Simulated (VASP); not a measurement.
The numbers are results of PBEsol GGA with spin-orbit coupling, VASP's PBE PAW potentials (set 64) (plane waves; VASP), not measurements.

Input for VASP

File POSCAR:
```
Ba3ZnN2O
1
    4.0908430000     0.0000000000     0.0000000000
    0.0000000000     4.0908430000     0.0000000000
    0.0000000000     0.0000000000     9.1608720000
Ba Zn N O
3 1 2 1
Direct
  0.0000000000   0.0000000000   0.2178800000
  0.0000000000   0.0000000000   0.7821200000
  0.5000000000   0.5000000000   0.5000000000
  0.5000000000   0.5000000000   0.0000000000
  0.5000000000   0.5000000000   0.8005400000
  0.5000000000   0.5000000000   0.1994600000
  0.0000000000   0.0000000000   0.5000000000
```

**KPOINTS**
```
Automatic mesh
0
Gamma
6 6 3
0 0 0
```

### INCAR
```
SYSTEM = Ba3ZnN2O
PREC = Accurate
ENCUT = 400
EDIFF = 1E-6
NELM = 100
ALGO = Normal
LREAL = .FALSE.
LASPH = .TRUE.
ISMEAR = -1
SIGMA = 0.02
GGA = PS
LMAXMIX = 4
LWAVE = .FALSE.
LCHARG = .FALSE.
ISIF = 2
LSORBIT = .TRUE.
LNONCOLLINEAR = .TRUE.
MAGMOM = 0.0 0.0 0.0 0.0 0.0 0.0 0.0 0.0 0.0 0.0 0.0 0.0 0.0 0.0 0.0 0.0 0.0 0.0 0.0 0.0 0.0
GGA_COMPAT = .FALSE.
LORBIT = 11
```

POTCAR, in this order: Ba_sv Zn N O (PBE.64 set). Program: vasp_ncl.

At this cut-off the stress carries a Pulay error, which pulls relaxed volumes low.

Predict the energy per atom (σ→0), pressure.

```json
{
  "energy per atom (σ→0)": "-5.491 eV/atom",
  "pressure": "-1.91 GPa"
}
```

OSZICAR:
```
...
DAV:  10    -0.384383806339E+02   -0.10307E-02   -0.62159E-02  3228   0.123E+00    0.662E-01
DAV:  11    -0.384395618717E+02   -0.11812E-02   -0.76174E-03  3236   0.543E-01    0.275E-01
DAV:  12    -0.384391375638E+02    0.42431E-03   -0.25040E-03  3552   0.244E-01    0.124E-01
DAV:  13    -0.384390939265E+02    0.43637E-04   -0.90479E-04  3344   0.127E-01    0.294E-02
DAV:  14    -0.384391105252E+02   -0.16599E-04   -0.52582E-05  3532   0.507E-02    0.126E-02
DAV:  15    -0.384391184015E+02   -0.78764E-05   -0.15820E-05  3076   0.242E-02    0.606E-03
DAV:  16    -0.384391189061E+02   -0.50462E-06   -0.15633E-06  2276   0.864E-03
   1 F= -.38439119E+02 E0= -.38439119E+02  d E =-.343076E-06  mag=     0.0000    -0.0000     0.0000
```

The structure comes from a computed database's Ba3ZnN2O entry; how it stands against other phases isn't given here. The cell was not relaxed at this level. The run is one of a series of settings (GGA_COMPAT = .FALSE., LNONCOLLINEAR = .TRUE., LSORBIT = .TRUE., MAGMOM = 0.0 0.0 0.0 0.0 0.0 0.0 0.0 0.0 0.0 0.0 0.0 0.0 0.0 0.0 0.0 0.0 0.0 0.0 0.0 0.0 0.0, program vasp_ncl against the base run), some of them coarse on purpose.
